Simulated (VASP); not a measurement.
Consider the following.

```cif
data_Pb4
_chemical_formula_sum 'Pb4'
_space_group_name_H-M_alt 'Fm-3m'
_space_group_IT_number 225
_space_group_name_Hall '-F 4 2 3'
_cell_length_a 5.02688
_cell_length_b 5.02688
_cell_length_c 5.02688
_cell_angle_alpha 90.000
_cell_angle_beta 90.000
_cell_angle_gamma 90.000
loop_
_atom_site_label
_atom_site_type_symbol
_atom_site_symmetry_multiplicity
_atom_site_Wyckoff_symbol
_atom_site_fract_x
_atom_site_fract_y
_atom_site_fract_z
_atom_site_occupancy
Pb1 Pb 4 a 0.00000 0.00000 0.00000 1
```
(The calculation used a cell of 1 atom; values per cell refer to that cell.)

The numbers are results of PBE GGA, VASP's PBE PAW potentials (set 64) (plane waves; VASP 6.6.1), not measurements. Settings: 480 eV cut-off, 12×12×12 Γ-centred mesh, first-order Methfessel-Paxton smearing of 0.10 eV, potentials Pb_d.

Each relaxation starts from this cell, which is not at zero pressure but already under 0.55 GPa at this level; volume changes are counted from it. Other phases were not tried.

### Question
The cell is relaxed at 2 GPa. What happens?

### Answer
The volume per atom goes from 31.76 to 30.75 Å³ (-3.2 %), and the cell becomes a = b = c = 4.9733 Å, α = β = γ = 90.00°, space group Fm-3m.

### Question
The cell is relaxed at 20 GPa. What happens?

### Answer
The volume per atom goes from 31.76 to 24.48 Å³ (-22.9 %), and the cell becomes a = 4.609 Å, b = 4.609 Å, c = 4.609 Å, α = 90.00°, β = 90.00°, γ = 90.00°, space group Fm-3m.

Failed runs are left out, and for metals the shear rows, which the mesh's noise covers.

The compound is Pb in the fcc structure.
